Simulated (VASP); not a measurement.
# KCdF3 (Pm-3m) in VASP: notebook, part 2 of 2

VASP 6.6.1. The steps go on from the part before.

## Step 3: Single point, r2SCAN

The input, POSCAR:

```
KCdF3
1.0
    4.3857106313      0.0000000000      0.0000000000
    0.0000000000      4.3857106313      0.0000000000
    0.0000000000      0.0000000000      4.3857106313
K Cd F
1 1 3
Direct
    0.0000000000      0.0000000000      0.0000000000
    0.5000000000      0.5000000000      0.5000000000
    0.5000000000      0.5000000000      0.0000000000
    0.5000000000      0.0000000000      0.5000000000
    0.0000000000      0.5000000000      0.5000000000
```

The input, INCAR.step1:

```
PREC = Accurate ; ENCUT = 520
ISMEAR = 0 ; SIGMA = 0.01
LREAL = F ; LASPH = T
NELM = 100 ; NBANDS = 29
GGA = PE ; ALGO = Normal
EDIFF = 1E-4 ; LWAVE = T
LCHARG = F
```

The input, INCAR.step2:

```
PREC = Accurate ; ENCUT = 520
EDIFF = 1E-6 ; ISMEAR = 0
SIGMA = 0.01 ; LREAL = F
LASPH = T ; NELM = 100
ALGO = Normal ; ISIF = 2
LWAVE = F ; LCHARG = F
METAGGA = R2SCAN ; LMIXTAU = T
NBANDS = 29 ; ISTART = 1
```

The input, KPOINTS:

```
regular mesh
0
Gamma
  6 6 6
```

Potentials or basis: VASP PAW PBE potentials, release 64 (K_sv, Cd, F).

Run with:

```bash
$ cat potpaw_PBE.64/K_sv/POTCAR potpaw_PBE.64/Cd/POTCAR potpaw_PBE.64/F/POTCAR > POTCAR
$ cp INCAR.step1 INCAR
$ mpirun -np 1 vasp_std > vasp.out
$ cp INCAR.step2 INCAR
$ mpirun -np 1 vasp_std > vasp.out
```

Wall time 81 s (1 thread of Intel Xeon 6975P-C (Granite Rapids), shared host); peak memory 0.23 GiB.

The run converged. Its results:

```yaml
Free_energy: -48.7187 eV
Pressure: 0.6 GPa
Band_gap_on_the_k_mesh: 3.79 eV, indirect (least direct gap 5.65 eV)
```

Levels at points of the mesh, in eV from the valence-band top:
| k point | band 18 | band 19 | band 20 | band 21 | band 22 | band 23 | band 24 | band 25 |
| --- | --- | --- | --- | --- | --- | --- | --- | --- |
| (0.00, 0.00, 0.00) | -1.94 | -1.86 | -1.86 | -1.86 | 3.79 | 8.84 | 8.84 | 9.52 |
| (0.50, 0.00, 0.00) | -1.93 | -1.73 | -1.73 | -1.64 | 6.32 | 7.62 | 9.57 | 10.76 |
| (0.50, 0.50, 0.00) | -1.78 | -1.78 | -1.54 | 0.00 | 7.70 | 9.43 | 9.43 | 9.57 |
| (0.50, 0.50, 0.50) | -1.53 | -1.53 | 0.00 | 0.00 | 8.48 | 8.48 | 8.48 | 9.72 |

Caveat: the PAW data sets were made with another functional, which shifts forces and pressure a little.

## Step 4: Single point, PBE (epitaxial_xy strain +0.5%)

The input, INCAR:

```
SYSTEM = KCdF3
PREC = Accurate
ENCUT = 520
EDIFF = 1E-6
ISMEAR = -1
SIGMA = 0.02
LREAL = .FALSE.
LASPH = .TRUE.
NELM = 100
ALGO = Normal
ISIF = 2
LWAVE = .FALSE.
LCHARG = .FALSE.
GGA = PE
NBANDS = 29
```

The input, KPOINTS:

```
regular mesh
0
G
  6 6 6
  0 0 0
```

POSCAR: that of step 3 with these lines changed.

```diff
@@ -2,5 +2,5 @@
 1.0
-    4.3857106313      0.0000000000      0.0000000000
-    0.0000000000      4.3857106313      0.0000000000
-    0.0000000000      0.0000000000      4.3857106313
+    4.4076391845      0.0000000000      0.0000000000
+    0.0000000000      4.4076391845      0.0000000000
+    0.0000000000      0.0000000000      4.3734259143
 K Cd F
```

Potentials or basis: VASP PAW PBE potentials, release 64 (K_sv, Cd, F).

Run with:

```bash
$ cat potpaw_PBE.64/K_sv/POTCAR potpaw_PBE.64/Cd/POTCAR potpaw_PBE.64/F/POTCAR > POTCAR
$ mpirun -np 1 vasp_std > vasp.out
```

OUTCAR:

```text
SYSTEM = KCdF3
   PREC = Accurate
   ENCUT = 520
   EDIFF = 1E-6
   ISMEAR = -1
   LREAL = .FALSE.
   LASPH = .TRUE.
   NELM = 100
   ISIF = 2
   GGA = PE

 ion  position               nearest neighbor table
   1  0.000  0.000  0.000-
   2  0.500  0.500  0.500-   3 2.19   3 2.19   5 2.20   4 2.20   4 2.20   5 2.20
   3  0.500  0.500  0.000-   2 2.19   2 2.19
   4  0.500  0.000  0.500-   2 2.20   2 2.20
   5  0.000  0.500  0.500-   2 2.20   2 2.20

  LATTYP: Found a simple tetragonal cell.
 ALAT       =     4.4076391845
 C/A-ratio  =     0.9922377335

  Lattice vectors:

 A1 = (   4.4076391845,   0.0000000000,   0.0000000000)
 A2 = (   0.0000000000,   4.4076391845,   0.0000000000)
 A3 = (   0.0000000000,   0.0000000000,   4.3734259143)

Analysis of symmetry for initial positions (statically):
=====================================================================
 Subroutine PRICEL returns:
 Original cell was already a primitive cell.

[... 174 lines left out ...]
  energy without entropy =      -19.28836010  energy(sigma->0) =      -19.28836010

 E-fermi :  -1.0454     XC(G=0):  -8.9614

 val. band max:       -1.5141670204   @ k =   0.5000   0.5000   0.5000
 cond. band min:       1.5523089727   @ k =   0.0000   0.0000   0.0000
 fundamental gap:      3.0664759931
 Fermi energy:        -1.0453842847

 k-point     1 :       0.0000    0.0000    0.0000
  band No.  band energies     occupation
      1     -29.2349      2.00000
      2     -22.4615      2.00000
      3     -22.1815      2.00000
      4     -22.1413      2.00000
      5     -12.6963      2.00000
      6     -12.6963      2.00000
[... 757 lines left out ...]
     28       9.3891      0.00000
     29       9.7966      0.00000

 [... further k-points ...]

------------------------ aborting loop because EDIFF is reached ----------------------------------------

  FORCE on cell =-STRESS in cart. coord.  units (eV):
  Direction    XX          YY          ZZ          XY          YZ          ZX
  --------------------------------------------------------------------------------------
  -------------------------------------------------------------------------------------
  Total        1.5427118      1.5427118      1.9474021      0.0000000      0.0000000      0.0000000
  in kB       29.0911936     29.0911936     36.7225103      0.0000000      0.0000000      0.0000000
  external PRESSURE =      31.6349658 kB  Pullay stress =       0.0000000 kB

 VOLUME and BASIS-vectors are now :
 -----------------------------------------------------------------------------
  energy-cutoff  :      520.00
  volume of cell :       84.96
      direct lattice vectors                 reciprocal lattice vectors
     4.407639184  0.000000000  0.000000000     0.226878825  0.000000000  0.000000000
     0.000000000  4.407639184  0.000000000     0.000000000  0.226878825  0.000000000
     0.000000000  0.000000000  4.373425914     0.000000000  0.000000000  0.228653696

 POSITION                                       TOTAL-FORCE (eV/Angst)
 -----------------------------------------------------------------------------------
      0.00000      0.00000      0.00000         0.000000      0.000000      0.000000
      2.20382      2.20382      2.18671         0.000000      0.000000      0.000000
      2.20382      2.20382      0.00000         0.000000      0.000000      0.000000
      2.20382      0.00000      2.18671         0.000000      0.000000      0.000000
      0.00000      2.20382      2.18671         0.000000      0.000000      0.000000
 -----------------------------------------------------------------------------------
    total drift:                                0.000000      0.000000      0.000000

  FREE ENERGIE OF THE ION-ELECTRON SYSTEM (eV)
  ---------------------------------------------------
  free  energy   TOTEN  =       -19.2883600954 eV

  energy  without entropy=      -19.2883600954  energy(sigma->0) =      -19.28836010
```

Run time: 34 s. Hardware: 1 thread of Intel Xeon 6975P-C (Granite Rapids), shared host; peak memory 0.25 GiB.

What came out:

```yaml
Free_energy: -19.2884 eV
Pressure: 3.2 GPa
Band_gap_on_the_k_mesh: 3.07 eV, indirect (least direct gap 4.79 eV)
```

Stress tensor (GPa, compression positive):
```
2.91 0.00 0.00
0.00 2.91 0.00
0.00 0.00 3.67
```

Levels at points of the mesh, in eV from the valence-band top:
| k point | band 19 | band 20 | band 21 | band 22 | band 23 | band 24 |
| --- | --- | --- | --- | --- | --- | --- |
| (0.00, 0.00, 0.00) | -1.72 | -1.72 | -1.72 | 3.07 | 8.24 | 8.26 |
| (0.50, 0.00, 0.00) | -1.73 | -1.60 | -1.59 | 5.56 | 6.93 | 8.94 |
| (0.50, 0.50, 0.00) | -1.65 | -1.39 | -0.05 | 6.92 | 8.64 | 8.64 |
| (0.00, 0.00, 0.50) | -1.73 | -1.62 | -1.62 | 5.61 | 6.96 | 8.98 |
| (0.50, 0.00, 0.50) | -1.65 | -1.40 | -0.01 | 6.95 | 8.66 | 8.69 |
| (0.50, 0.50, 0.50) | -1.38 | -0.05 | 0.00 | 7.74 | 7.74 | 7.75 |

A k mesh can miss the band edges.

## Step 5: Overview

```tsv
level	cell	smearing	gap on the mesh (eV)	pressure (GPa)
PBE	as given	fermi-dirac 0.02 eV	3.09	3.7
r2SCAN	as given	gaussian 0.01 eV	3.79	0.6
PBE	epitaxial_xy strain +0.5%	fermi-dirac 0.02 eV	3.07	3.2
```

Alike in all rows: task single point; potentials or basis VASP PAW PBE potentials, release 64 (K_sv, Cd, F); no spin polarisation; k mesh 6 × 6 × 6; cutoff (eV) 520.

Caveats: the PAW data sets were made with another functional, which shifts forces and pressure a little (some runs).

Total energies depend on the potentials used, so only differences within one code and one set of settings carry meaning.
